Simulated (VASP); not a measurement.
A 71-atom supercell of AlN (wurtzite) holds Si on the Al site with a neighbouring N vacancy in charge state -1. It is relaxed twice with PBE, with the total moment held at 1 and at 3 μB. The energies are single points on these two PBE geometries, without further relaxation, computed with HSE06 screened hybrid, VASP's PBE PAW potentials (set 64) (plane waves; VASP). Settings: PREC = Normal, LREAL = Auto, ISYM = 0, NELECT = 285.0, EDIFF = 1E-5, 400 eV cut-off, 1×1×1 Γ-centred mesh, Gaussian smearing of 0.050 eV, potentials Al N Si.

The cell is charged, with a uniform compensating background. The supercell is sampled at Γ alone, which is coarse: total energies, pressure and levels can be off, energies of defects by several tenths of an eV.

Question: Which spin state lies lower, and by how much?

Answer: The state with 1 μB lies lower, by 0.42 eV.

The cell is a supercell with a defect, built from AlN (wurtzite). The cell's shape comes from a PBE relaxation.
